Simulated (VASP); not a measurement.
A convergence study with VASP on Co (hcp): a few settings are varied, all else stays as given below, so the limit is that of these other settings. The cell's lengths are 1 % over those of the tabulated start and one atom is moved, so it is off equilibrium.

```
Co
1.0
    1.26755    -2.19546     0.00000
    1.26755     2.19546     0.00000
    0.00000     0.00000     4.11070
Co
2
Direct
  0.33333   0.66667   0.25000
  0.69057   0.35724   0.75000
```
Starting moments (μB, in the order of the record's atoms Co Co): 1.8 1.8.

Method: LDA (Ceperley-Alder, Perdew-Zunger), VASP's LDA PAW potentials (set 64) (plane waves; VASP). The last row used: ADDGRID = .TRUE., 500 eV cut-off, 18×18×10 Γ-centred mesh, first-order Methfessel-Paxton smearing of 0.10 eV, potentials Co.

```tsv
setting	E (eV/atom)	pressure (GPa)	largest force (eV/Å)	moment (μB)	plane waves
ADDGRID = unset, ENCUT = 200, PREC = Low	___	___	___	3.157	162
ADDGRID = unset, ENCUT = 200, PREC = Normal	-7.5069	-137.64	0.061	3.157	162
ADDGRID = .TRUE., ENCUT = 200, PREC = Normal	-7.5069	-137.62	0.061	3.157	162
ADDGRID = unset, ENCUT = 200, PREC = Accurate	-7.5009	-138.12	0.061	3.157	162
ADDGRID = .TRUE., ENCUT = 200, PREC = Accurate	___	___	0.061	3.157	162
ADDGRID = unset, ENCUT = 300, PREC = Low	-7.9947	-27.22	0.110	3.180	287
ADDGRID = unset, ENCUT = 300, PREC = Normal	-7.9942	-27.18	0.109	3.180	287
ADDGRID = .TRUE., ENCUT = 300, PREC = Normal	-7.9941	-27.18	0.109	3.180	287
ADDGRID = unset, ENCUT = 300, PREC = Accurate	-7.9943	-27.17	0.109	3.180	287
ADDGRID = .TRUE., ENCUT = 300, PREC = Accurate	-7.9943	-27.16	0.109	3.180	287
ADDGRID = unset, ENCUT = 400, PREC = Low	-7.9854	-27.41	0.110	3.180	428
ADDGRID = unset, ENCUT = 400, PREC = Normal	-7.9849	-27.38	0.109	3.180	428
ADDGRID = .TRUE., ENCUT = 400, PREC = Normal	-7.9849	-27.37	0.109	3.180	428
ADDGRID = unset, ENCUT = 400, PREC = Accurate	-7.9849	-27.37	0.109	3.180	428
ADDGRID = .TRUE., ENCUT = 400, PREC = Accurate	-7.9849	-27.37	0.109	3.180	428
ADDGRID = unset, ENCUT = 500, PREC = Low	-7.9835	-26.94	0.110	3.179	592
ADDGRID = unset, ENCUT = 500, PREC = Normal	-7.9830	-26.90	0.109	3.179	592
ADDGRID = .TRUE., ENCUT = 500, PREC = Normal	-7.9830	-26.90	0.109	3.179	592
ADDGRID = unset, ENCUT = 500, PREC = Accurate	-7.9830	-26.90	0.109	3.179	592
ADDGRID = .TRUE., ENCUT = 500, PREC = Accurate	-7.9830	-26.90	0.109	3.179	592
```

Fill in the missing entries.

- ADDGRID = .TRUE., ENCUT = 200, PREC = Accurate, E (eV/atom): -7.5008
- ADDGRID = .TRUE., ENCUT = 200, PREC = Accurate, pressure (GPa): -138.11
- ADDGRID = unset, ENCUT = 200, PREC = Low, E (eV/atom): -7.5074
- ADDGRID = unset, ENCUT = 200, PREC = Low, pressure (GPa): -137.66
- ADDGRID = unset, ENCUT = 200, PREC = Low, largest force (eV/Å): 0.062

Left out are rungs that failed or repeat a setting and relaxations that didn't move; long series are thinned to 24 rows.

The compound is Co in the hcp structure. The cell was not relaxed at this level, it is distorted from the ideal structure. The spin order is the one that the start imposed; others were not tried in this run.
